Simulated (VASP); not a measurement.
# LuAlP2 (R-3m) in VASP: single point with PBE

Aim: the single point of LuAlP2 with PBE.

Everything below comes from runs of VASP 6.6.1. Logs are shortened: lines on timing, memory, paths and dates and some standing lists are left out, and cuts for length are marked.

**1. Starting point**

The structure is trigonal, space group R-3m (No. 166). Conventional cell: a = 3.673 Å, b = 3.673 Å, c = 17.996 Å, α = 90.00°, β = 90.00°, γ = 120.00°. Al (site symmetry -3m) has 6 P at 2.60 Å as nearest neighbours. Lu (site symmetry -3m) has 6 P at 2.60 Å as nearest neighbours. P (site symmetry 3m) has 3 Al at 2.60 Å and 3 Lu at 2.60 Å as nearest neighbours.

The cell was built by a generator and needn't be a form met in nature.

**2. Single point, PBE**

Input file INCAR:

```
SYSTEM = LuAlP2
PREC = Accurate
ENCUT = 520
EDIFF = 1E-7
ISMEAR = 0
SIGMA = 0.1
LREAL = .FALSE.
LASPH = .TRUE.
NELM = 100
ALGO = Normal
ISIF = 2
LWAVE = .FALSE.
LCHARG = .TRUE.
GGA = PE
LELF = .TRUE.
LVHAR = .TRUE.
NBANDS = 27
```

Input file KPOINTS:

```
Automatic mesh
0
G
  6 6 6
  0 0 0
```

Input file POSCAR:

```
LuAlP2
1.0
    1.8367100000      1.0604250000      5.9986690000
   -1.8367100000      1.0604250000      5.9986690000
    0.0000000000     -2.1208500000      5.9986690000
Al Lu P
1 1 2
Direct
    1.0000000000      0.0000000000      0.0000000000
    0.5000000000      0.5000000000      0.5000000000
    0.2500000000      0.2500000000      0.2500000000
    0.7500000000      0.7500000000      0.7500000000
```

Potentials or basis: VASP PAW PBE potentials, release 64 (Al, Lu, P).

Launch:

```sh
cat potpaw_PBE.64/Al/POTCAR potpaw_PBE.64/Lu/POTCAR potpaw_PBE.64/P/POTCAR > POTCAR
mpirun -np 1 vasp_std > vasp.out
```

OUTCAR:

```text
SYSTEM = LuAlP2
   PREC = Accurate
   ENCUT = 520
   EDIFF = 1E-7
   ISMEAR = 0
   LREAL = .FALSE.
   LASPH = .TRUE.
   NELM = 100
   ISIF = 2
   GGA = PE

 ion  position               nearest neighbor table
   1  0.000  0.000  0.000-   4 2.60   3 2.60   4 2.60   4 2.60   3 2.60   3 2.60
   2  0.500  0.500  0.500-   3 2.60   4 2.60   3 2.60   3 2.60   4 2.60   4 2.60
   3  0.250  0.250  0.250-   1 2.60   2 2.60   1 2.60   1 2.60   2 2.60   2 2.60
   4  0.750  0.750  0.750-   2 2.60   1 2.60   2 2.60   2 2.60   1 2.60   1 2.60

  LATTYP: Found a trigonal (rhomboedric) cell.
 ALAT       =     6.3625493771
 COS(alpha) =     0.8333332966

  Lattice vectors:

 A1 = (   1.8367100000,   1.0604250000,   5.9986690000)
 A2 = (  -1.8367100000,   1.0604250000,   5.9986690000)
 A3 = (   0.0000000000,  -2.1208500000,   5.9986690000)

Analysis of symmetry for initial positions (statically):
=====================================================================
 Subroutine PRICEL returns:
 Original cell was already a primitive cell.

 Routine SETGRP: Setting up the symmetry group for a
 trigonal (rhombohedral) supercell.

 Subroutine GETGRP returns: Found 12 space group operations
 (whereof 12 operations were pure point group operations)
 out of a pool of 12 trial point group operations.

The static configuration has the point symmetry D_3d.

Analysis of symmetry for dynamics (positions and initial velocities):
=====================================================================
 Subroutine PRICEL returns:
 Original cell was already a primitive cell.

 Routine SETGRP: Setting up the symmetry group for a
 trigonal (rhombohedral) supercell.

 Subroutine GETGRP returns: Found 12 space group operations
 (whereof 12 operations were pure point group operations)
 out of a pool of 12 trial point group operations.

The dynamic configuration has the point symmetry D_3d.

 Subroutine INISYM returns: Found 12 space group operations
 (whereof 12 operations are pure point group operations),
 and found     1 'primitive' translations

----------------------------------------------------------------------------------------

                                     Primitive cell

  volume of cell :      70.1014

  direct lattice vectors                    reciprocal lattice vectors
     1.836710000  1.060425000  5.998669000     0.272225882  0.157169688  0.055567882
    -1.836710000  1.060425000  5.998669000    -0.272225882  0.157169688  0.055567882
     0.000000000 -2.120850000  5.998669000     0.000000000 -0.314339377  0.055567882

  length of vectors
     6.362549377  6.362549377  6.362549371     0.319213144  0.319213144  0.319213147

  position of ions in fractional coordinates (direct lattice)
     0.000000000  0.000000000  0.000000000
     0.500000000  0.500000000  0.500000000
     0.250000000  0.250000000  0.250000000
     0.750000000  0.750000000  0.750000000

  ion indices of the primitive-cell ions
   primitive index   ion index
                 1           1
                 2           2
                 3           3
                 4           4

----------------------------------------------------------------------------------------

 KPOINTS: Automatic mesh

Automatic generation of k-mesh.
 Grid dimensions read from file:
 generate k-points for:    6    6    6

 Generating k-lattice:

  Cartesian coordinates                     Fractional coordinates (reciprocal lattice)
     0.045370980  0.026194948  0.009261314     0.166666667  0.000000000  0.000000000
    -0.045370980  0.026194948  0.009261314     0.000000000  0.166666667  0.000000000
     0.000000000 -0.052389896  0.009261314     0.000000000  0.000000000  0.166666667

  Length of vectors
     0.053202191  0.053202191  0.053202191

  Shift w.r.t. Gamma in fractional coordinates (k-lattice)
     0.000000000  0.000000000  0.000000000

 Subroutine IBZKPT returns following result:
 ===========================================

 Found     32 irreducible k-points:

 Following reciprocal coordinates:
            Coordinates               Weight
  0.000000  0.000000  0.000000      1.000000
  0.166667  0.000000  0.000000      6.000000
  0.333333  0.000000  0.000000      6.000000
  0.500000  0.000000  0.000000      3.000000
  0.166667  0.166667  0.000000      6.000000
  0.333333  0.166667  0.000000     12.000000
[... 16 lines left out ...]
  0.500000  0.500000  0.166667      6.000000
 -0.333333  0.500000  0.166667     12.000000
 [... further k-points ...]
   k-points           NKPTS =     32   k-points in BZ     NKDIM =     32   number of bands    NBANDS=     27
   number of dos      NEDOS =    301   number of ions     NIONS =      4
   total plane-waves  NPLWV = 110592
   dimension x,y,z NGX =    48 NGY =   48 NGZ =   48
   dimension x,y,z NGXF=    96 NGYF=   96 NGZF=   96
   ions per type =               1   1   2
   NGX,Y,Z   is equivalent  to a cutoff of  12.54, 12.54, 12.54 a.u.
   NGXF,Y,Z  is equivalent  to a cutoff of  25.08, 25.08, 25.08 a.u.
 SYSTEM =  LuAlP2
   PREC   = accura    normal or accurate (medium, high low for compatibility)
   ISTART =      0    job   : 0-new  1-cont  2-samecut
   ICHARG =      2    charge: 1-file 2-atom 10-const
   ISPIN  =      1    spin polarized calculation?
   LNONCOLLINEAR =      F non collinear calculations
   LSORBIT =      F    spin-orbit coupling
   LASPH  =      T    aspherical Exc in radial PAW
   ENCUT  =  520.0 eV  38.22 Ry    6.18 a.u.  11.83 11.83 11.83*2*pi/ulx,y,z
   NELM   =    100;   NELMIN=  2; NELMDL= -5     # of ELM steps
   EDIFF  = 0.1E-06   stopping-criterion for ELM
   LREAL  =      F    real-space projection
   EDIFFG = 0.1E-05   stopping-criterion for IOM
   NSW    =      0    number of steps for IOM
   IBRION =     -1    ionic relax: 0-MD 1-quasi-New 2-CG
   NFREE  =      0    steps in history (QN), initial steepest desc. (CG)
   ISIF   =      2    stress and relaxation
   ISYM   =      2    0-nonsym 1-usesym 2-fastsym
   POTIM  = 0.5000    time-step for ionic-motion
   TEBEG  =    0.0;   TEEND  =   0.0 temperature during run
   PSTRESS=    0.0 pullay stress
   NELECT =      38.0000    total number of electrons
   NUPDOWN=      -1.0000    fix difference up-down
   EMIN   =  10.00;   EMAX   =-10.00  energy-range for DOS
   EFERMI =   0.00;   METHOD = LEGACY
   ISMEAR =     0;   SIGMA  =   0.10  broadening in eV -4-tet -1-fermi 0-gaus
   EFERMI_NEDOS =   21; number of points for ismear=-14 and -15
   IALGO  =     38    algorithm
   IMIX   =      4    mixing-type and parameters
     AMIX     =   0.40;   BMIX     =  1.00
     AMIX_MAG =   1.60;   BMIX_MAG =  1.00
  volume/ion in A,a.u.               =      17.53       118.27
  Fermi-wavevector in a.u.,A,eV,Ry     =   1.334834  2.522470 24.242599  1.781781
  Thomas-Fermi vector in A             =   2.463584
   LORBIT       =      0    0 simple, 1 ext, 2 COOP (PROOUT), +10 PAW based schemes
   GGA     = PE    functional components
   LHFCALC =     F    Hartree Fock is set to
   AEXX    =    0.0000 exact exchange contribution
   IVDW    =     0    specifies the selected vdW correction
   LEPSILON=     F    determine dielectric tensor
   LRPA    =     F    only Hartree local field effects (RPA)
 non-spin polarized calculation
 Gauss-broadening in eV      SIGMA  =   0.10
  energy-cutoff  :      520.00
  volume of cell :       70.10
 maximum number of plane-waves:      1910
   NGX = 23   NGY = 23   NGZ = 23

 number of electron      37.9999996 magnetization

 Free energy of the ion-electron system (eV)
  ---------------------------------------------------
  ext. energy  EPLUGINS =         0.00000000
  ---------------------------------------------------
  free energy    TOTEN  =       -21.91234217 eV

  energy without entropy =      -21.90867009  energy(sigma->0) =      -21.91050613

 E-fermi :   6.5372     XC(G=0): -11.0126

 val. band max:        6.5353181984   @ k =   0.1667   0.1667   0.1667
 cond. band min:       6.5891917545   @ k =  -0.3333   0.3333   0.3333
 fundamental gap:      0.0538735561
 Fermi energy:         6.5371868191

 k-point     1 :       0.0000    0.0000    0.0000
  band No.  band energies     occupation
      1     -49.2286      2.00000
      2     -20.1047      2.00000
      3     -19.8881      2.00000
      4     -19.8881      2.00000
      5      -6.1769      2.00000
      6      -3.5104      2.00000
[... 19 lines left out ...]
     26      10.9674      0.00000
     27      11.0572      0.00000

 k-point     2 :       0.1667    0.0000    0.0000
  band No.  band energies     occupation
      1     -49.2261      2.00000
      2     -20.0896      2.00000
      3     -19.9614      2.00000
      4     -19.9042      2.00000
      5      -5.7745      2.00000
      6      -3.4776      2.00000
[... 19 lines left out ...]
     26      12.1574      0.00000
     27      12.8432      0.00000

 k-point     3 :       0.3333    0.0000    0.0000
  band No.  band energies     occupation
      1     -49.2213      2.00000
      2     -20.1049      2.00000
      3     -20.0581      2.00000
      4     -19.9362      2.00000
      5      -4.7627      2.00000
      6      -3.3323      2.00000
[... 19 lines left out ...]
     26      12.0269      0.00000
     27      13.1355      0.00000

 k-point     4 :       0.5000    0.0000    0.0000
  band No.  band energies     occupation
      1     -49.2188      2.00000
      2     -20.1738      2.00000
      3     -20.0432      2.00000
      4     -19.9521      2.00000
      5      -4.0281      2.00000
      6      -3.2312      2.00000
[... 19 lines left out ...]
     26      12.0405      0.00000
     27      12.5003      0.00000

 k-point     5 :       0.1667    0.1667    0.0000
  band No.  band energies     occupation
      1     -49.2261      2.00000
      2     -20.0897      2.00000
      3     -19.9614      2.00000
      4     -19.9042      2.00000
      5      -5.7336      2.00000
      6      -3.5876      2.00000
[... 19 lines left out ...]
     26      12.0826      0.00000
     27      12.4814      0.00000

 k-point     6 :       0.3333    0.1667    0.0000
  band No.  band energies     occupation
      1     -49.2225      2.00000
      2     -20.0670      2.00000
      3     -20.0551      2.00000
      4     -19.9422      2.00000
      5      -4.9858      2.00000
      6      -3.5072      2.00000
[... 444 lines left out ...]
      1     -49.2188      2.00000
      2     -20.1369      2.00000
      3     -20.0439      2.00000
      4     -19.9901      2.00000
      5      -3.9737      2.00000
      6      -3.2531      2.00000
[... 19 lines left out ...]
     26      12.5328      0.00000
     27      13.0729      0.00000

 k-point    22 :      -0.1667    0.3333    0.1667
  band No.  band energies     occupation
      1     -49.2188      2.00000
      2     -20.1369      2.00000
      3     -20.0437      2.00000
      4     -19.9902      2.00000
      5      -3.9030      2.00000
      6      -3.4154      2.00000
[... 19 lines left out ...]
     26      12.7188      0.00000
     27      13.0497      0.00000

 k-point    23 :       0.5000    0.5000    0.1667
  band No.  band energies     occupation
      1     -49.2213      2.00000
      2     -20.1049      2.00000
      3     -20.0586      2.00000
      4     -19.9362      2.00000
      5      -4.3844      2.00000
      6      -3.8412      2.00000
[... 19 lines left out ...]
     26      12.8050      0.00000
     27      13.2345      0.00000

 k-point    24 :      -0.3333    0.5000    0.1667
  band No.  band energies     occupation
      1     -49.2188      2.00000
      2     -20.1369      2.00000
      3     -20.0440      2.00000
      4     -19.9902      2.00000
      5      -3.8708      2.00000
      6      -3.3720      2.00000
[... 19 lines left out ...]
     26      12.4256      0.00000
     27      13.8338      0.00000

 [... further k-points ...]
[... 5 lines left out ...]
  --------------------------------------------------------------------------------------
  -------------------------------------------------------------------------------------
  Total        4.6789377      4.6789375      2.9310155      0.0000000     -0.0000000      0.0000000
  in kB      106.9377750    106.9377724     66.9887686      0.0000000     -0.0000000      0.0000000
  external PRESSURE =      93.6214387 kB  Pullay stress =       0.0000000 kB

 VOLUME and BASIS-vectors are now :
 -----------------------------------------------------------------------------
  energy-cutoff  :      520.00
  volume of cell :       70.10
      direct lattice vectors                 reciprocal lattice vectors
     1.836710000  1.060425000  5.998669000     0.272225882  0.157169688  0.055567882
    -1.836710000  1.060425000  5.998669000    -0.272225882  0.157169688  0.055567882
     0.000000000 -2.120850000  5.998669000     0.000000000 -0.314339377  0.055567882

 POSITION                                       TOTAL-FORCE (eV/Angst)
 -----------------------------------------------------------------------------------
      0.00000      0.00000      0.00000        -0.000000      0.000000      0.000000
      0.00000      0.00000      8.99800         0.000000      0.000000      0.000000
      0.00000      0.00000      4.49900        -0.000000     -0.000000      2.325272
      0.00000      0.00000     13.49701        -0.000000      0.000000     -2.325272
 -----------------------------------------------------------------------------------
    total drift:                                0.000000      0.000000     -0.000000

  FREE ENERGIE OF THE ION-ELECTRON SYSTEM (eV)
  ---------------------------------------------------
  free  energy   TOTEN  =       -21.9123421685 eV

  energy  without entropy=      -21.9086700895  energy(sigma->0) =      -21.91050613
```

It took 4.7 min on 1 thread of AMD EPYC 7R43 (Zen 3), shared host; peak memory 0.32 GiB.

Results:

```yaml
Free_energy: -21.9123 eV
Pressure: 9.4 GPa
Largest_force: 2.325 eV/Å
Band_gap_on_the_k_mesh: none (metal or under the smearing width)
```

Forces on the atoms (eV/Å):
```
Al   0.000  0.000  0.000
Lu   0.000  0.000  0.000
P    0.000  0.000  2.325
P    0.000  0.000 -2.325
```

Caveat: forces of over 1 eV/Å show positions far from the minimum, so gaps and moduli don't describe the material at rest.
